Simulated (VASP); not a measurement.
Computed with PBE GGA, VASP's PBE PAW potentials (set 64) (plane waves; VASP).

VASP input:

INCAR:
```
! general
SYSTEM  = TiTe2
PREC    = Accurate
ENCUT   = 300
LREAL   = .False.
LASPH   = .True.

! electronic loop
EDIFF   = 1E-6
NELM    = 100
ALGO    = Normal
LMAXMIX = 4

! smearing
ISMEAR  = 0
SIGMA   = 0.136

! functional
GGA     = PE

! ions
ISIF    = 2

! output
LWAVE   = .False.
LCHARG  = .False.
```

File KPOINTS:
```
Regular mesh
0
gamma
 6 6 3
0 0 0
```

### POSCAR
```
TiTe2
1
    3.8242100000     0.0000000000     0.0000000000
   -1.9121050000     3.3118630000     0.0000000000
    0.0000000000     0.0000000000     6.7182500000
Ti Te
1 2
Direct
 -0.0040930000   0.0008600000  -0.0001710000
  0.6687830000   0.3307950000   0.7499830000
  0.3353100000   0.6683450000   0.2501880000
```

POTCAR, in this order: Ti_sv Te (PBE.64 set). Program: vasp_std.

Output of the run:

OUTCAR:
```
 ion  position               nearest neighbor table
   1  0.996  0.001  1.000-   2 2.75   3 2.76   3 2.78   2 2.78   3 2.79   2 2.79
   2  0.669  0.331  0.750-   1 2.75   1 2.78   1 2.79
   3  0.335  0.668  0.250-   1 2.76   1 2.78   1 2.79
  LATTYP: Found a hexagonal cell.
 ALAT       =     3.8242100000
 C/A-ratio  =     1.7567680645
 Subroutine PRICEL returns:
 Original cell was already a primitive cell.
 Subroutine GETGRP returns: Found  1 space group operations
The static configuration has the point symmetry C_1 .
The dynamic configuration has the point symmetry C_1 .
 Subroutine INISYM returns: Found  1 space group operations
 Subroutine IBZKPT returns following result:
 Found     56 irreducible k-points:

 Following reciprocal coordinates:
            Coordinates               Weight
  0.000000  0.000000  0.000000      1.000000
  0.166667  0.000000  0.000000      2.000000
  0.000000  0.166667  0.000000      2.000000
 -0.166667  0.166667  0.000000      2.000000
  0.333333  0.000000  0.000000      2.000000
  0.000000  0.333333  0.000000      2.000000
 -0.333333  0.333333  0.000000      2.000000
...
```

File OSZICAR:
```
       N       E                     dE             d eps       ncg     rms          rms(c)
DAV:   1     0.126549757075E+03    0.12655E+03   -0.83394E+03  1888   0.946E+02
DAV:   2    -0.905171890639E+01   -0.13560E+03   -0.13398E+03  2208   0.271E+02
DAV:   3    -0.183790162081E+02   -0.93273E+01   -0.92272E+01  2768   0.699E+01
DAV:   4    -0.185900912790E+02   -0.21108E+00   -0.21101E+00  2328   0.109E+01
DAV:   5    -0.185991005052E+02   -0.90092E-02   -0.90089E-02  2792   0.186E+00    0.120E+01
DAV:   6    -0.187851440148E+02   -0.18604E+00   -0.56609E+01  2496   0.445E+01    0.162E+01
DAV:   7    -0.165088248750E+02    0.22763E+01   -0.47010E+01  2584   0.379E+01    0.549E+00
DAV:   8    -0.162116184705E+02    0.29721E+00   -0.19237E+00  2144   0.973E+00    0.190E+00
DAV:   9    -0.162394581401E+02   -0.27840E-01   -0.51586E-01  2328   0.460E+00    0.178E+00
DAV:  10    -0.162113266445E+02    0.28131E-01   -0.53269E-01  2368   0.483E+00    0.920E-01
DAV:  11    -0.162055794510E+02    0.57472E-02   -0.28348E-02  2200   0.124E+00    0.478E-01
DAV:  12    -0.162054518981E+02    0.12755E-03   -0.76150E-04  2200   0.187E-01    0.302E-01
DAV:  13    -0.162052230955E+02    0.22880E-03   -0.11160E-03  2512   0.211E-01    0.960E-02
DAV:  14    -0.162052221214E+02    0.97410E-06   -0.21843E-05  1864   0.366E-02    0.544E-02
DAV:  15    -0.162052110929E+02    0.11029E-04   -0.46076E-05  2456   0.452E-02    0.258E-02
DAV:  16    -0.162052102938E+02    0.79912E-06   -0.54248E-06  1944   0.161E-02
   1 F= -.16205210E+02 E0= -.16197420E+02  d E =-.155806E-01
```

### OUTCAR
```
------------------------ aborting loop because EDIFF is reached ----------------------------------------
  FORCE on cell =-STRESS in cart. coord.  units (eV):
  Direction    XX          YY          ZZ          XY          YZ          ZX
  --------------------------------------------------------------------------------------
  Total       -0.1490974     -0.2222616      0.2831238     -0.0235709     -0.1047696      0.0652014
  in kB       -2.8074400     -4.1850894      5.3310977     -0.4438290     -1.9727666      1.2277148
  external PRESSURE =      -0.5538106 kB  Pullay stress =       0.0000000 kB
  volume of cell :       85.09
      direct lattice vectors                 reciprocal lattice vectors
     3.824210000  0.000000000  0.000000000     0.261491916  0.150972429  0.000000000
    -1.912105000  3.311863000  0.000000000     0.000000000  0.301944857  0.000000000
     0.000000000  0.000000000  6.718250000     0.000000000  0.000000000  0.148848286
 POSITION                                       TOTAL-FORCE (eV/Angst)
 -----------------------------------------------------------------------------------
      3.80691      0.00285      6.71710         0.136978     -0.023272      0.020715
      1.92505      1.09555      5.03857        -0.088832      0.044294     -0.176578
      0.00435      2.21347      1.68083        -0.048146     -0.021021      0.155863
 -----------------------------------------------------------------------------------
    total drift:                                0.000240     -0.000053      0.000076
  FREE ENERGIE OF THE ION-ELECTRON SYSTEM (eV)
  ---------------------------------------------------
  free  energy   TOTEN  =       -16.2052102938 eV

  energy  without entropy=      -16.1896296758  energy(sigma->0) =      -16.19741998
```
(Selected blocks of OUTCAR.)

At this cut-off the stress carries a Pulay error, which pulls relaxed volumes low.

The structure comes from a computed database's TiTe2 entry; how it stands against other phases isn't given here. The cell was not relaxed at this level, atoms are displaced from their ideal sites. The k-mesh is coarse (spacing up to 0.32 per Å, 2π included), so the numbers may not be converged in it.
